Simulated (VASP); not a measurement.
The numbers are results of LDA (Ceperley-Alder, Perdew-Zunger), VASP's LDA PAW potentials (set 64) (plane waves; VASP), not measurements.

A VASP calculation is set up with these files.

KPOINTS:
```
Automatic mesh
0
Gamma
7 7 7
0 0 0
```

File POSCAR:
```
Na2S
1
    0.0000000000     2.9931274120     2.9931274120
    2.9931274120     0.0000000000     2.9931274120
    2.9931274120     2.9931274120     0.0000000000
Na S
2 1
Direct
  0.2500000000   0.2500000000   0.2500000000
  0.7500000000   0.7500000000   0.7500000000
  0.0000000000   0.0000000000   0.0000000000
```

### INCAR
```
SYSTEM = Na2S
PREC = Accurate; ENCUT = 500; LREAL = F
LASPH = T
EDIFF = 1E-6; NELM = 100; ALGO = Normal
ISMEAR = 0; SIGMA = 0.05
IBRION = 2; NSW = 40; ISIF = 3
EDIFFG = -0.02; PSTRESS = 200
LWAVE = F; LCHARG = F
```

POTCAR, in this order: Na_pv S (LDA.64 set). Program: vasp_std.

Energy and stress use the plane-wave basis of the starting cell.

Question: Predict the energy per atom (σ→0), volume per atom, band gap (on the k-mesh).

Answer: 
```yaml
energy per atom (σ→0): -3.367 eV/atom
band gap (on the k-mesh): 3.72 eV
volume_per_atom: 16.01 Å^3/atom
```

### OSZICAR
```
...
DAV:   2    -0.101772693054E+02    0.22873E+00   -0.31408E-01   674   0.808E+00    0.179E+00
DAV:   3    -0.101078945160E+02    0.69375E-01   -0.10516E-01   680   0.506E+00    0.742E-01
DAV:   4    -0.101026552436E+02    0.52393E-02   -0.45833E-03   566   0.779E-01    0.388E-01
DAV:   5    -0.101013656536E+02    0.12896E-02   -0.15941E-04   778   0.228E-01    0.111E-01
DAV:   6    -0.101013495004E+02    0.16153E-04   -0.24034E-05   674   0.810E-02    0.571E-02
DAV:   7    -0.101013456084E+02    0.38920E-05   -0.10107E-05   584   0.387E-02    0.710E-03
DAV:   8    -0.101013453589E+02    0.24953E-06   -0.33873E-07   280   0.767E-03
   3 F= -.41059679E+01 E0= -.41059679E+01  d E =-.190605E+00
```

The compound is Na2S in the antifluorite structure. This run relaxes it under an external pressure of 20 GPa, where real Na2S takes denser structures, so the phase here is metastable. The F and E0 on the log's last line include the pV term of that pressure; the energy per atom in the answer doesn't. Symmetry was kept, so distortions that lower it aren't found.
